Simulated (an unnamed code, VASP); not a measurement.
# Hf (Hf strained to the junction's net): VASP beside the unnamed code

Aim: how closely do two programs agree when they are given the same cell, functional and k mesh? The structure shown is the end of the unnamed-code relaxation below.

Calculated with the unnamed code; plane waves, with VASP 6.6.1 beside it; PBE with D3(BJ).

**1. Starting point**

The structure is hexagonal, space group P6_3/mmc (No. 194). Conventional cell: a = 3.097 Å, b = 3.097 Å, c = 5.106 Å, α = 90.00°, β = 90.00°, γ = 120.00°. Hf has 12 Hf at 3.10 to 3.12 Å nearest.

**2. The unnamed code: relaxation, PBE with D3(BJ)**

The unnamed code runs on its default PAW (the set named soft_2) files.

This run makes the geometry at which the two programs are then compared.

Contents of input.yaml:

```yaml
crystal:
  lattice:
    - [3.097, 0.0, 0.0]
    - [-1.5485, 2.6820806755, 0.0]
    - [0.0, 0.0, 5.1637828125]
  atoms:
    - { symbol: Hf, position: [0.0, 0.0, 0.0] }
    - { symbol: Hf, position: [0.3333333333, 0.6666666667, 0.5] }
kpoints:
  mp_grid: { grid: [12, 12, 6] }
scf:
  occupations: { method: fermi_dirac, width: 0.1 }
  max_iter: 150
hamiltonian:
  xc: pbe
  dispersion: d3bj
relax:
  f_tol: 0.01
  max_steps: 40
  cell: { fix: [a, b, angles] }
```

Launch:

```sh
$ dft run input.yaml --threads 4 --pin off --max-ram 16384MiB --backend cpu --events-out ev --progress --plain --runs-dir out
```

Numbers of over 12 decimals in the logs are rounded to 6 here.

Log:

```text
Engine: dft, aarch64-unknown-linux-gnu
Pseudopotentials: kind: paw
Pseudopotential: Hf, paw, valence charge 26, recommended cutoff 420 eV (normal), Hf.paw
Functional definition: PBE
  parameter kappa = 0.804
  parameter beta = 0.066725
  exchange = pbe_x(kappa = kappa, mu = beta*pi^2/3)
  correlation = pbe_c(beta = beta)
Crystal: 2 atoms, lattice volume = 42.892 Å³
Basis set: ecut = 420 eV, 833 PW (Γ), exchange–correlation on 48×48×72 points (8 copies of the dense FFT grid, shifted against one another)
Bands: 32, of which v1, the nominal top of the filled ones, is band 26 counted from 1 (25 counted from 0)
Symmetry: 24 space group operations
Space group: P63/mmc (ITA 194), of the structure as read, at distance tolerance 3.5e-5 Å
k-points: 76 of 864
Non-local potential: Hf, projectors of the file, l = 0: 3, l = 1: 2, l = 2: 2, l = 3: 3
PAW form: soft (Blöchl's): semilocal exchange-correlation on the pseudo side does not see the compensation charge
PAW one-centre angular grid: Hf, 590 points (default); XC on 64 Gauss nodes
Initial density: superposition of atomic densities (neutral atoms: chi_scale 0, normalization atom), corrected by the library's trained network
Initial wavefunctions: pseudopotential atomic-orbital guess
Functional: x = pbe(κ = 0.804, μ = 0.219515), c = pbe(β = 0.066725)
SCF iter   1: F=—  HF=-31443.623188 eV  |F-HF|=—  |Δ(HF+E_count)|=         —  Δρ=3.05e-3  dr2=1.90e-3  ethr=1.77e-3  ⟨swp⟩=4.4  Hψ=8009  notcnv=0
preconditioner: auto → Kerker (q_TF=auto, 2.817 Å⁻¹)  [metal: Δε(μ)=0.076 eV  Ē_g=17.585 eV  σ=0.100 eV  W_gap=0.19  n_scr=22 (ndim 8)  ℏωp=39.3 eV  f_vac=0.000  D(μ)=1.66/eV (n_scr^D=22)]
SCF iter   2: F=—  HF=-31443.623263 eV  |F-HF|=—  |Δ(HF+E_count)|=   7.46e-5  Δρ=1.91e-3  dr2=8.27e-4  ethr=3.66e-6  ⟨swp⟩=2.1  Hψ=3701  notcnv=0
SCF iter   3: F=—  HF=-31443.623471 eV  |F-HF|=—  |Δ(HF+E_count)|=   2.08e-4  Δρ=3.92e-4  dr2=6.24e-5  ethr=1.59e-6  ⟨swp⟩=2.0  Hψ=3829  notcnv=0
SCF iter   4: F=—  HF=-31443.623396 eV  |F-HF|=—  |Δ(HF+E_count)|=   7.53e-5  Δρ=2.17e-4  dr2=1.08e-5  ethr=1.20e-7  ⟨swp⟩=2.0  Hψ=4427  notcnv=0
SCF iter   5: F=—  HF=-31443.623424 eV  |F-HF|=—  |Δ(HF+E_count)|=   2.82e-5  Δρ=4.36e-5  dr2=3.77e-7  ethr=2.09e-8  ⟨swp⟩=2.0  Hψ=2821  notcnv=0
SCF iter   6: F=-31443.623424 eV  HF=-31443.623424 eV  |F-HF|=7.49e-10  |Δ(HF+E_count)|=   3.29e-7  Δρ=1.27e-5  dr2=3.70e-8  ethr=1.92e-10  ⟨swp⟩=5.0  Hψ=9736  notcnv=0
SCF 1 converged in 6 iterations: F = -31443.623424 eV  dr2 = 3.70e-8
  greatest PAW one-centre occupation: 0.998 electrons in one spin orbital (limit 2), on the Hf atom at site 1 (counted from 0), in its partial waves of l = 0
relax step   1: F+E_penalty+E_count = -31443.62342413 eV  Δ(F+E_penalty+E_count) = +0.000e0 eV  max|allowed force component| = 1.203e-16 eV/Å  Δτ_max = 0.0000 Å  P = +2.120 GPa  Ω = 42.892 Å³  fix = [a, b, alpha, beta, gamma]  reactions: a +4.341, b +4.341 GPa  (6 SCF iters, dr2 threshold 1.00e-7 eV, accepted)
[...]
relax step   2: F+E_penalty+E_count = -31443.62412690 eV  Δ(F+E_penalty+E_count) = -7.028e-4 eV  max|allowed force component| = 2.776e-16 eV/Å  Δτ_max = 0.0000 Å  P = +4.807 GPa  Ω = 41.965 Å³  energy of the carried Pulay correction = +2.803e-4 eV  fix = [a, b, alpha, beta, gamma]  reactions: a +6.072, b +6.072 GPa  (6 SCF iters, dr2 threshold 2.00e-7 eV, accepted)
[...]
relax step   3: F+E_penalty+E_count = -31443.62710782 eV  Δ(F+E_penalty+E_count) = -2.981e-3 eV  max|allowed force component| = 1.480e-16 eV/Å  Δτ_max = 0.0000 Å  P = +3.438 GPa  Ω = 42.424 Å³  energy of the carried Pulay correction = +1.408e-4 eV  fix = [a, b, alpha, beta, gamma]  reactions: a +5.194, b +5.194 GPa  (5 SCF iters, dr2 threshold 2.00e-7 eV, accepted)
[...]
relax step   4: F+E_penalty+E_count = -31443.62711574 eV  Δ(F+E_penalty+E_count) = -7.919e-6 eV  max|allowed force component| = 3.146e-16 eV/Å  Δτ_max = 0.0000 Å  P = +3.480 GPa  Ω = 42.410 Å³  energy of the carried Pulay correction = +1.452e-4 eV  fix = [a, b, alpha, beta, gamma]  reactions: a +5.222, b +5.222 GPa  (4 SCF iters, dr2 threshold 1.38e-8 eV, accepted)
[...]
relax step   5: F+E_penalty+E_count = -31443.62697459 eV  Δ(F+E_penalty+E_count) = +1.411e-4 eV  max|allowed force component| = 3.146e-16 eV/Å  Δτ_max = 0.0000 Å  P = +3.479 GPa  Ω = 42.410 Å³  fix = [a, b, alpha, beta, gamma]  reactions: a +5.221, b +5.221 GPa  stress off target by 4.82e-3 GPa on what of the cell is left free  SCF on the basis re-selected at this cell (its energy is not comparable with the rows above)  (6 SCF iters)
basis re-selected at this cell: Δ(F+E_penalty+E_count) = +1.411e-4 eV, ΔP = -0.001 GPa vs the last step (what re-selecting the basis moved, of the pressure what is left beyond the Pulay correction that the steps carried, after the strain that the cell walked since its last selection, with what the two solves' SCF thresholds leave and, on support functions, any second-order correction that the steps lacked; it is no m [...]
SCF converged after 6 iterations
Free energy (F): -31443.626975 eV
Harris-Foulkes:  -31443.626975 eV  (|F-HF|=1.46e-11)
Internal energy: -31443.569709 eV  (E = F + TS)
E sigma→0 (E₀):  -31443.598342 eV
Entropy (-TS):   -0.057265 eV (-28.633 meV/atom)
Fermi energy:    21.070235 eV
--- Per-component energies (eV) ---
  E_band       = 140.711148
  E_kinetic    = 853.113077
  E_local      = -9852.588212  (includes V_loc(G=0)·N_el)
  E_nonlocal   = -2488.162917
  E_hartree    = 4660.930628
  E_xc         = -601.982898
  E_vxc        = -534.716614  (∫ρ·V_xc dr)
  E_paw        = -13856.765252  (= ΣΔE_a)
  E_vpaw       = 2841.204575  (= ΣTr[D̂ρ^β])
  E_aug_tail   = -0.000002  (compensation charges beyond the density's cutoff)
  E_ewald      = -10157.161673
  E_disp       = -0.952460  (pairwise vdW)
  E_smearing   = -0.057265  (= −TS)
  E_closure    = 0.000000  (closes the sum)
  Σ components = -31443.626975   (vs F -31443.626975, Δ=0.00e0)
--- Forces (eV/Å), atoms counted from 1 ---
  atom   1  Hf     0.00000000    -0.00000000    -0.00000000
  atom   2  Hf     0.00000000     0.00000000     0.00000000
  max |Σ_I F_I| component: 7.40e-17 eV/Å
--- Stress (GPa, compression-positive) ---
        5.221416       0.000000       0.000000
        0.000000       5.221416       0.000000
        0.000000       0.000000      -0.004816
  P = ⅓ Tr σ = 3.4793 GPa (34.793 kbar)
--- Relaxed structure (4 steps of the walk, 4 accepted, 1 SCFs on fresh bases) ---
  F+E_penalty+E_count = -31443.62697459 eV   max|allowed force component| = 3.146e-16 eV/Å   (the final SCF, on the basis selected at the relaxed cell)
  cell:  # Å, volume = 42.4096 Å³
    - [3.097000, 0, 0]
    - [-1.548500, 2.682081, 0]
    - [0, 0, 5.105656]
  atoms:
    - { symbol: Hf, position: [9.251858539620035e-18, -5.08852219630634e-17, 0] }
    - { symbol: Hf, position: [0.333333, 0.666667, 0.5] }
```

Wall time 7 s (4 threads of Arm Neoverse V1, shared host); peak memory 0.41 GiB.

The column dr2 measures how far the density is from self-consistency, as an energy; F and HF (Harris–Foulkes) agree once it is small.

**3. VASP: single point, PBE with D3(BJ)**

The same cell, functional, mesh and smearing now go to VASP, with its own data sets.

Lines of VASP's logs that name or quote its potential files are left out.

Contents of INCAR:

```
SYSTEM = Hf
PREC = Accurate
ENCUT = 500
EDIFF = 1E-06
NELM = 120
ISMEAR = -1
SIGMA = 0.1
LREAL = .FALSE.
ALGO = Normal
GGA = PE
IVDW = 12
NBANDS = 16
LASPH = .TRUE.
LORBIT = 11
LWAVE = .FALSE.
LCHARG = .FALSE.
ISIF = 2
GGA_COMPAT = .FALSE.
```

Contents of POSCAR:

```
Hf
1.0
    3.0970000000      0.0000000000      0.0000000000
   -1.5485000000      2.6820806755      0.0000000000
    0.0000000000      0.0000000000      5.1056555727
Hf
2
Direct
    0.0000000000      1.0000000000      0.0000000000
    0.3333333334      0.6666666666      0.5000000000
```

Contents of KPOINTS:

```
Automatic mesh
0
Gamma
12 12 6
0 0 0
```

The projector-augmented-wave data sets are Hf_pv (PBE family, release 64).

Launch:

```sh
$ mpirun -np 1 vasp_std
```

Log:

```text
[banner, memory and clock lines left out]
running    1 mpi-ranks, on    1 nodes
 distrk:  each k-point on    1 cores,    1 groups
 distr:  one band on    1 cores,    1 groups

 POSCAR found type information on POSCAR Hf
 POSCAR found :  1 types and       2 ions
 LDA part: xc-table for (Slater+PW92), standard interpolation
 POSCAR, INCAR and KPOINTS ok, starting setup
 FFT: planning ... GRIDC
 FFT: planning ... GRID_SOFT
 FFT: planning ... GRID
 WAVECAR not read
 entering main loop
       N       E                     dE             d eps       ncg     rms          rms(c)
DAV:   1     0.483694899039E+02    0.48369E+02   -0.11034E+04  2432   0.115E+03
DAV:   2    -0.187606842445E+02   -0.67130E+02   -0.65672E+02  3208   0.251E+02
DAV:   3    -0.204379114780E+02   -0.16772E+01   -0.16664E+01  3288   0.272E+01
DAV:   4    -0.204497385121E+02   -0.11827E-01   -0.11825E-01  2984   0.284E+00
DAV:   5    -0.204498774874E+02   -0.13898E-03   -0.13896E-03  3320   0.256E-01    0.673E+01
DAV:   6    -0.199805292195E+02    0.46935E+00   -0.42515E-01  2856   0.455E+00    0.399E+01
DAV:   7    -0.198145262488E+02    0.16600E+00   -0.72629E-01  2944   0.572E+00    0.186E+00
DAV:   8    -0.198058033356E+02    0.87229E-02   -0.45524E-02  2800   0.149E+00    0.283E-01
DAV:   9    -0.198059098961E+02   -0.10656E-03   -0.99041E-04  3360   0.232E-01    0.185E-01
DAV:  10    -0.198058990675E+02    0.10829E-04   -0.51894E-05  2760   0.524E-02    0.231E-01
DAV:  11    -0.198059025646E+02   -0.34971E-05   -0.64030E-06  3128   0.191E-02    0.530E-03
DAV:  12    -0.198059025731E+02   -0.85656E-08   -0.34131E-07  1688   0.436E-03
   1 F= -.20757975E+02 E0= -.20729321E+02  d E =-.573082E-01
```

Parts of OUTCAR (step 3):

```text
ion  position               nearest neighbor table
   1  0.000  0.000  0.000-   2 3.12   2 3.12   2 3.12   2 3.12   2 3.12   2 3.12
   2  0.333  0.667  0.500-   1 3.12   1 3.12   1 3.12   1 3.12   1 3.12   1 3.12

  LATTYP: Found a hexagonal cell.
 ALAT       =     3.0970000000
 C/A-ratio  =     1.6485810696

 Subroutine GETGRP returns: Found 24 space group operations
 (whereof 12 operations were pure point group operations)

The static configuration has the point symmetry D_3h.
 The point group associated with its full space group is D_6h.

 Found     76 irreducible k-points:

   k-points           NKPTS =     76   k-points in BZ     NKDIM =     76   number of bands    NBANDS=     16

   dimension x,y,z NGX =    24 NGY =   24 NGZ =   40
   dimension x,y,z NGXF=    48 NGYF=   48 NGZF=   80

   ENCUT  =  500.0 eV  36.75 Ry    6.06 a.u.   5.65  5.65  9.31*2*pi/ulx,y,z

   NELECT =      20.0000    total number of electrons

 k-points in reciprocal lattice and weights: Automatic mesh
   0.00000000  0.00000000  0.00000000       0.001
   0.08333333  0.00000000  0.00000000       0.007
   0.16666667 -0.00000000  0.00000000       0.007
   0.25000000 -0.00000000  0.00000000       0.007
   0.33333333  0.00000000  0.00000000       0.007
   0.41666667 -0.00000000  0.00000000       0.007
   0.50000000 -0.00000000  0.00000000       0.003
   0.08333333  0.08333333  0.00000000       0.007
   0.16666667  0.08333333  0.00000000       0.014
[...]
0.33333333  0.25000000  0.50000000       0.014
   0.33333333  0.33333333  0.50000000       0.002

 average (electrostatic) potential at core
       1 -36.8115       2 -36.8115

 E-fermi :   5.2628

 k-point     1 :       0.0000    0.0000    0.0000
  band No.  band energies     occupation
    ...
      4     -24.7340      2.00000
      5     -24.6812      2.00000
      6     -24.6812      2.00000
      7      -2.2660      2.00000
      8       1.3186      2.00000
      9       5.7896      0.01026
     10       6.3734      0.00003
     11       6.5808      0.00000
     12       6.5808      0.00000
     13       7.3504      0.00000
    ...

 k-point     2 :       0.0833    0.0000    0.0000
  band No.  band energies     occupation
    ...
      4     -24.7413      2.00000
      5     -24.7364      2.00000
      6     -24.6893      2.00000
      7      -2.0348      2.00000
      8       1.5552      2.00000
      9       5.5105      0.15488
     10       5.9502      0.00207
     11       6.8010      0.00000
     12       6.8507      0.00000
     13       7.1081      0.00000
    ...

 k-point     3 :       0.1667   -0.0000    0.0000
  band No.  band energies     occupation
    ...
      6     -24.7125      2.00000
      7      -1.3804      2.00000
      8       2.1819      2.00000
      9       4.8405      1.97111
     10       5.2782      0.92297
     11       6.4563      0.00001
     12       7.4246      0.00000
     13       7.4340      0.00000
     14       7.4491      0.00000
     15       7.6926      0.00000
    ...

 Edisp (eV)   -0.95207

  Total       1.27602     1.27602    -0.13792    -0.00000     0.00000    -0.00000
  in kB      48.20628    48.20628    -5.21040    -0.00000     0.00000    -0.00000
  external pressure =       30.40 kB  Pullay stress =        0.00 kB

  energy-cutoff  :      500.00
  volume of cell :       42.41
      direct lattice vectors                 reciprocal lattice vectors
     3.097000000  0.000000000  0.000000000     0.322893122  0.186422431  0.000000000
    -1.548500000  2.682080675  0.000000000     0.000000000  0.372844862  0.000000000
     0.000000000  0.000000000  5.105655573     0.000000000  0.000000000  0.195861234

 POSITION                                       TOTAL-FORCE (eV/Angst)
 -----------------------------------------------------------------------------------
      0.00000      0.00000      0.00000         0.000000      0.000000      0.000000
      0.00000      1.78805      2.55283         0.000000      0.000000      0.000000
 -----------------------------------------------------------------------------------
    total drift:                               -0.000000      0.000000      0.000000

  FREE ENERGIE OF THE ION-ELECTRON SYSTEM (eV)
  ---------------------------------------------------
  free  energy   TOTEN  =       -20.7579752725 eV

  energy  without entropy=      -20.7006670700  energy(sigma->0) =      -20.72932117

 total charge
# of ion       s       p       d       tot
------------------------------------------
    1        0.406   6.407   1.620   8.434
    2        0.406   6.407   1.620   8.434
--------------------------------------------------
tot          0.812  12.815   3.241  16.867

[... 3 further parts left out ...]
```

Dispersion corrections of this kind ignore metallic screening and tend to overbind metals.

**4. Side by side**

Known differences besides the potentials themselves: the data sets hold 52 valence electrons in the unnamed code (on its default PAW (the set named soft_2) files) and 20 in VASP; the cutoff is 420 eV in the unnamed code and 500 eV in VASP; the unnamed code's pressure holds a Pulay correction, VASP's none. Total energies have different zeros and are not compared.

Compared:

| quantity | unnamed code | VASP | difference |
| --- | --- | --- | --- |
| pressure (GPa) | 3.48 | 3.04 | +0.44 |

**5. Summary of results**

| Item | Value |
| --- | --- |
| difference in pressure (single point, PBE with D3(BJ)) | 0.44 GPa |

What this shows: The difference in pressure is 0.44 GPa (single point, PBE with D3(BJ)), within the 1 GPa picked in this series as the mark of a large difference. The data sets hold unlike numbers of valence electrons (52 in the unnamed code and 20 in VASP), so part of the differences may come from the potentials. How closely two codes agree says nothing of how well the functional describes the real material.

[Lines on the potential files, build, host, timing and source positions are cut from VASP's logs without a mark.]

[Logs are printed without paths, hosts, clocks, repeated set-up lines and the standing remarks that a program may print on its own settings, such as how far it seeks lower states.]

[Hosts, paths, dates, database ids (printed as entryN), source tags and the programs' standing remarks are cut or masked in the printed files.]

[VASP runs that did not converge can be left out without a line of their own.]
